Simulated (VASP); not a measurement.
Energy against volume of TiSe$_{2}$ (1T layered). Level of theory: PBE GGA with D3 dispersion (Becke-Johnson damping), VASP's PBE PAW potentials (set 64) (plane waves; VASP). Run with 520 eV cut-off, 10×10×5 Γ-centred mesh, first-order Methfessel-Paxton smearing of 0.10 eV, potentials Ti_sv Se.

Shape and ions are relaxed at each volume.

```json
[
 {"V (Å³/atom)": "19.970", "E (eV/atom)": "-6.49026"},
 {"V (Å³/atom)": "20.588", "E (eV/atom)": "-6.49269"},
 {"V (Å³/atom)": "21.205", "E (eV/atom)": "-6.49032"},
 {"V (Å³/atom)": "21.823", "E (eV/atom)": "-6.48429"}
]
```

Fit these four points and predict the energy of the run at 19.352 Å³/atom.

A cubic in V^(−2/3), the third-order Birch-Murnaghan form, passes through the four points with V0 = 20.56 Å³/atom and B0 = 42 GPa, and gives -6.4816 eV/atom there. The run gave -6.4817 eV/atom, -0.1 meV/atom from the fit; all five points give B0 = 41 GPa.

The compound is TiSe2 in the 1T layered structure. It was relaxed first, which changed the volume by -5 %.
